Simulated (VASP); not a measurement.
# LaZn (Pm-3m) in VASP: a series of runs, part 2 of 2

VASP 6.6.1.

### Step 3. Single point, PBEsol

This run uses another cell than the first one, of 24.73 Å³/atom.

Input file INCAR:

```
SYSTEM = LaZn
PREC     = Accurate       ! precision mode
ENCUT    = 500            ! plane-wave cutoff, eV
EDIFF    = 1E-6           ! SCF threshold, eV
ISMEAR   = 0              ! smearing method
SIGMA    = 0.1            ! smearing width, eV
LREAL    = .False.        ! projectors in reciprocal space
LASPH    = .True.         ! aspherical terms in the spheres
NELM     = 200            ! most SCF steps
ALGO     = Normal         ! electronic algorithm
ISIF     = 2              ! what is computed and relaxed
LWAVE    = .False.        ! write WAVECAR
LCHARG   = .False.        ! write CHGCAR
GGA      = PS             ! functional
NBANDS   = 18             ! bands
GGA_COMPAT= .False.      
LMAXMIX  = 6              ! l up to which the mixer works
```

Input file KPOINTS:

```
regular mesh
0
Gamma
  6 6 6
  0 0 0
```

Input file POSCAR:

```
LaZn
1.0
    3.6706403672      0.0000000000      0.0000000000
    0.0000000000      3.6706403672      0.0000000000
    0.0000000000      0.0000000000      3.6706403672
La Zn
1 1
Direct
    0.0000000000      0.0000000000      0.0000000000
    0.5000000000      0.5000000000      0.5000000000
```

Potentials or basis: VASP PAW PBE potentials, release 64 (La, Zn).

The run is started by

```sh
cat potpaw_PBE.64/La/POTCAR potpaw_PBE.64/Zn/POTCAR > POTCAR
mpirun -np 1 vasp_std > vasp.out
```

OUTCAR:

```text
SYSTEM = LaZn
   PREC = Accurate
   ENCUT = 500
   EDIFF = 1E-6
   ISMEAR = 0
   LREAL = .False.
   LASPH = .True.
   NELM = 200
   ISIF = 2
   GGA = PS

 ion  position               nearest neighbor table
   1  0.000  0.000  0.000-   2 3.18   2 3.18   2 3.18   2 3.18   2 3.18   2 3.18   2 3.18   2 3.18

   2  0.500  0.500  0.500-   1 3.18   1 3.18   1 3.18   1 3.18   1 3.18   1 3.18   1 3.18   1 3.18

  LATTYP: Found a simple cubic cell.
 ALAT       =     3.6706403672

  Lattice vectors:

 A1 = (   3.6706403672,   0.0000000000,   0.0000000000)
[... 601 lines left out ...]

  FORCE on cell =-STRESS in cart. coord.  units (eV):
  Direction    XX          YY          ZZ          XY          YZ          ZX
  --------------------------------------------------------------------------------------
  -------------------------------------------------------------------------------------
  Total        0.2495873      0.2495873      0.2495873      0.0000000      0.0000000      0.0000000
  in kB        8.0855114      8.0855114      8.0855114      0.0000000      0.0000000      0.0000000
  external PRESSURE =       8.0855114 kB  Pullay stress =       0.0000000 kB

 VOLUME and BASIS-vectors are now :
 -----------------------------------------------------------------------------
  energy-cutoff  :      500.00
  volume of cell :       49.46
      direct lattice vectors                 reciprocal lattice vectors
     3.670640367  0.000000000  0.000000000     0.272432028  0.000000000  0.000000000
     0.000000000  3.670640367  0.000000000     0.000000000  0.272432028  0.000000000
     0.000000000  0.000000000  3.670640367     0.000000000  0.000000000  0.272432028

 POSITION                                       TOTAL-FORCE (eV/Angst)
 -----------------------------------------------------------------------------------
      0.00000      0.00000      0.00000         0.000000      0.000000      0.000000
      1.83532      1.83532      1.83532         0.000000      0.000000      0.000000
 -----------------------------------------------------------------------------------
    total drift:                                0.000000      0.000000      0.000000

  FREE ENERGIE OF THE ION-ELECTRON SYSTEM (eV)
  ---------------------------------------------------
  free  energy   TOTEN  =        -7.4927625357 eV

  energy  without entropy=       -7.4781778875  energy(sigma->0) =       -7.48547021
```

stdout:

```text
POSCAR found type information on POSCAR LaZn
 POSCAR found :  2 types and       2 ions
 scaLAPACK will be used
 -----------------------------------------------------------------------------
|                                                                             |
|                                                                             |
|     You enforced a specific xc type in the INCAR file but a different       |
|     I HOPE YOU KNOW WHAT YOU ARE DOING!                                     |
|                                                                             |
 -----------------------------------------------------------------------------

 LDA part: xc-table for (Slater+PW92), standard interpolation
 POSCAR, INCAR and KPOINTS ok, starting setup
 FFT: planning ... GRIDC
 FFT: planning ... GRID_SOFT
 FFT: planning ... GRID
 WAVECAR not read
 entering main loop
```

It took 30 s on 1 thread of Intel Xeon Platinum 8375C at 2.90GHz (Ice Lake), shared host; peak memory 0.18 GiB.

What came out:

```
Free energy            : -7.4928 eV
Pressure               : 0.8 GPa
Band gap on the k mesh : zero (an odd number of electrons rules out a gap without spin polarisation)
```

Levels at points of the mesh, in eV from the Fermi level:
| k point | band 9 | band 10 | band 11 | band 12 | band 13 | band 14 | band 15 | band 16 |
| --- | --- | --- | --- | --- | --- | --- | --- | --- |
| (0.00, 0.00, 0.00) | -6.88 | -6.13 | -0.43 | -0.43 | 1.99 | 1.99 | 1.99 | 2.16 |
| (0.50, 0.00, 0.00) | -6.83 | -3.15 | -2.58 | 0.08 | 1.23 | 1.23 | 1.82 | 2.08 |
| (0.50, 0.50, 0.00) | -6.75 | -4.32 | 0.42 | 0.65 | 0.65 | 1.96 | 2.15 | 2.15 |
| (0.50, 0.50, 0.50) | -6.75 | -2.24 | -2.24 | -2.24 | -1.50 | 2.20 | 2.20 | 2.20 |

Caveat: the PAW data sets were made with another functional, which shifts forces and pressure a little; spin-orbit coupling is left out, which moves the levels of the heavy elements.

### Step 4. Single point, PBEsol

This run uses another cell than the first one, of 25.48 Å³/atom.

Input file INCAR:

```
SYSTEM = LaZn
PREC = Accurate ; ENCUT = 500
EDIFF = 1E-6 ; ISMEAR = 0
SIGMA = 0.1 ; LREAL = .False.
LASPH = .True. ; NELM = 200
ALGO = Normal ; ISIF = 2
LWAVE = .False. ; LCHARG = .True.
GGA = PS ; LELF = .True.
LVHAR = .True. ; NBANDS = 18
GGA_COMPAT = .False. ; LMAXMIX = 6
```

KPOINTS is that of step 3.

Input file POSCAR:

```
LaZn
1.0
    3.7075336973      0.0000000000      0.0000000000
    0.0000000000      3.7075336973      0.0000000000
    0.0000000000      0.0000000000      3.7075336973
La Zn
1 1
Direct
    0.0000000000      0.0000000000      0.0000000000
    0.5000000000      0.5000000000      0.5000000000
```

The run is started by

```sh
cat potpaw_PBE.64/La/POTCAR potpaw_PBE.64/Zn/POTCAR > POTCAR
mpirun -np 1 vasp_std > vasp.out
```

It took 25 s on 1 thread of Intel Xeon Platinum 8375C at 2.90GHz (Ice Lake), shared host; peak memory 0.18 GiB.

The run converged. Its results:

```
Free energy            : -7.4932 eV
Pressure               : -0.8 GPa
Band gap on the k mesh : zero (an odd number of electrons rules out a gap without spin polarisation)
```

Levels at points of the mesh, in eV from the Fermi level:
| k point | band 10 | band 11 | band 12 | band 13 | band 14 | band 15 |
| --- | --- | --- | --- | --- | --- | --- |
| (0.00, 0.00, 0.00) | -6.07 | -0.41 | -0.41 | 1.92 | 1.92 | 1.92 |
| (0.50, 0.00, 0.00) | -3.20 | -2.55 | 0.10 | 1.21 | 1.21 | 1.76 |
| (0.50, 0.50, 0.00) | -4.25 | 0.39 | 0.60 | 0.60 | 1.89 | 2.06 |
| (0.50, 0.50, 0.50) | -2.15 | -2.15 | -2.15 | -1.52 | 2.11 | 2.11 |

Caveat: the PAW data sets were made with another functional, which shifts forces and pressure a little; spin-orbit coupling is left out, which moves the levels of the heavy elements.

### Step 5. Overview

```csv
cell,gap on the mesh (eV),pressure (GPa)
"a = 3.689 Å, 2 atoms",none,0.0
"a = 3.671 Å, 2 atoms",none,0.8
"a = 3.708 Å, 2 atoms",none,-0.8
```

Alike in all rows: task single point; level PBEsol; potentials or basis VASP PAW PBE potentials, release 64 (La, Zn); no spin polarisation; k mesh 6 × 6 × 6; cutoff (eV) 500; smearing gaussian 0.1 eV.

Caveats: the PAW data sets were made with another functional, which shifts forces and pressure a little; spin-orbit coupling is left out, which moves the levels of the heavy elements.

Absolute energies hang on the potentials; compare differences alone.
